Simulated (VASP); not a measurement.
VASP runs on HgS (zinc blende) share one base input (PBE GGA, plane waves, VASP's PBE PAW potentials (set 64)) and change the settings named in each case.

INCAR:
```
SYSTEM  =  HgS
PREC  =  Accurate; ENCUT  =  400; LREAL  =  F
LASPH  =  T
EDIFF  =  1E-6; NELM  =  100; ALGO  =  Normal
LMAXMIX  =  6
ISMEAR  =  0; SIGMA  =  0.05
GGA  =  PE
ISIF  =  2
LWAVE  =  F; LCHARG  =  F
```

### KPOINTS
```
K-points
0
gamma
7 7 7
0 0 0
```

### POSCAR
```
HgS
4.2193060
  0.0000000000   0.7071068086   0.7071068086
  0.7071068086   0.0000000000   0.7071068086
  0.7071068086   0.7071068086   0.0000000000
Hg S
1 1
Cartesian
  0.0000000000   0.0000000000   0.0000000000
  0.3535534043   0.3535534043   0.3535534043
```

POTCAR, in this order: Hg S (PBE.64 set). Program: vasp_std.

| change | E(σ→0) (eV/atom) | pressure (GPa) | −TS (eV) |
|---|---|---|---|
| base run | -2.2754 | 1.00 | -0.0002 |
| ISMEAR = 1, SIGMA = 0.5 | -2.2756 | 0.84 | 0.0139 |
| ISMEAR = 2, SIGMA = 0.02 | -2.2754 | 1.00 | 0.0000 |
| ISMEAR = -1, SIGMA = 0.02 | -2.2754 | 1.00 | -0.0002 |
| ISMEAR = 1, SIGMA = 0.2 | [?] | [?] | [?] |
| SIGMA = 0.02 | -2.2754 | 1.00 | -0.0001 |
| ISMEAR = -1, SIGMA = 0.1 | -2.2756 | 1.00 | -0.0025 |
| ISMEAR = -5, SIGMA removed | -2.2753 | 1.00 | 0.0000 |
| ISMEAR = -4, SIGMA removed | -2.2753 | 1.00 | 0.0000 |

Q: Fill in the missing entries.

A: 
- ISMEAR = 1, SIGMA = 0.2, E(σ→0) (eV/atom): -2.2754
- ISMEAR = 1, SIGMA = 0.2, pressure (GPa): 0.89
- ISMEAR = 1, SIGMA = 0.2, −TS (eV): 0.0011

The compound is HgS in the zinc blende structure, metacinnabar; cinnabar is the stable form. The cell was not relaxed at this level.
